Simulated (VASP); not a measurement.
Given:

```
CELL_PARAMETERS angstrom
      1.77628    -3.07661     0.00000
      1.77628     3.07661     0.00000
      0.00000     0.00000    14.67156
ATOMIC_POSITIONS crystal
  Te 0.33333 0.66667 0.87340
  Te 0.66667 0.33333 0.37340
  Te 0.66667 0.33333 0.12660
  Te 0.33333 0.66667 0.62660
  Mo 0.33333 0.66667 0.25000
  Mo 0.66667 0.33333 0.75000
```

All values below come from PBE GGA, VASP's PBE PAW potentials (set 64) (plane waves; VASP 6.6.1). Numerical set-up: 480 eV cut-off, 12×12×4 Γ-centred mesh, Gaussian smearing of 0.050 eV, potentials Te Mo_sv.

Without a dispersion term in the relaxation, distances and binding between the weakly bound layers, chains or molecules are unreliable, and so is what depends on them. Unless said otherwise, spin-orbit coupling is left out, though it shifts the bands of the heavy elements here.

Each row applies one change to this cell, which was relaxed at other settings and keeps the small stress of the first row; at a fixed cut-off the stress holds a Pulay part, so it need not integrate to ΔE exactly. Stress is in GPa, positive when the cell is compressed; gaps are those on the k-mesh, and 0.00 means metallic. Where the ions are relaxed, the largest force is only the residue left below the stopping threshold of 0.005 eV/Å, not a response to the strain.

| change | ΔE (meV/atom) | σxx | σyy | σzz | largest shear component, with its sign (GPa) | largest force (eV/Å) | gap (eV) |
|---|---|---|---|---|---|---|---|
| none | 0.0 | 0.20 | 0.20 | 0.30 | 0.00 | 0.016 | 0.93 |
| isotropic strain of +0.5 % with the ions relaxed | -0.2 | -0.48 | -0.48 | 0.26 | 0.00 | 0.005 | 0.96 |
| isotropic strain of -0.5 % with the ions relaxed | 1.5 | 0.99 | 0.99 | 0.56 | 0.00 | 0.000 | 0.89 |
| isotropic strain of +1.0 % with the ions relaxed | 1.0 | -1.13 | -1.13 | 0.22 | 0.00 | 0.003 | 0.93 |
| isotropic strain of -1.0 % with the ions relaxed | 4.3 | 1.79 | 1.79 | 0.73 | 0.00 | 0.000 | 0.86 |
| isotropic strain of +1.5 % with the ions relaxed | 3.3 | -1.77 | -1.77 | 0.12 | 0.00 | 0.000 | 0.86 |
| isotropic strain of -1.5 % with the ions relaxed | 8.6 | 2.64 | 2.64 | 0.95 | 0.00 | 0.000 | 0.82 |
| isotropic strain of +2.0 % with the ions relaxed | 6.8 | -2.38 | -2.38 | 0.05 | 0.00 | 0.001 | 0.80 |
| isotropic strain of -2.0 % with the ions relaxed | … | … | … | … | … | 0.002 | … |
| isotropic strain of +2.5 % with the ions relaxed | 11.4 | -2.95 | -2.95 | 0.00 | 0.00 | 0.002 | 0.74 |
| isotropic strain of -2.5 % with the ions relaxed | 22.0 | 4.48 | 4.48 | 1.48 | 0.00 | 0.002 | 0.75 |
| isotropic strain of +3.0 % with the ions relaxed | 17.0 | -3.49 | -3.49 | -0.02 | 0.00 | 0.004 | 0.68 |
| isotropic strain of -3.0 % with the ions relaxed | … | … | … | … | … | 0.004 | … |

**Question.** Fill in the missing entries.

**Answer.** 
- isotropic strain of -3.0 % with the ions relaxed, ΔE (meV/atom): 31.2
- isotropic strain of -3.0 % with the ions relaxed, σxx: 5.49
- isotropic strain of -3.0 % with the ions relaxed, σyy: 5.49
- isotropic strain of -3.0 % with the ions relaxed, σzz: 1.82
- isotropic strain of -3.0 % with the ions relaxed, largest shear component, with its sign (GPa): 0.00
- isotropic strain of -3.0 % with the ions relaxed, gap (eV): 0.71
- isotropic strain of -2.0 % with the ions relaxed, ΔE (meV/atom): 14.5
- isotropic strain of -2.0 % with the ions relaxed, σxx: 3.53
- isotropic strain of -2.0 % with the ions relaxed, σyy: 3.53
- isotropic strain of -2.0 % with the ions relaxed, σzz: 1.19
- isotropic strain of -2.0 % with the ions relaxed, largest shear component, with its sign (GPa): 0.00
- isotropic strain of -2.0 % with the ions relaxed, gap (eV): 0.78

Failed runs are left out, and for metals the shear rows, which the mesh's noise covers.

The compound is MoTe2 in the 2H layered structure.
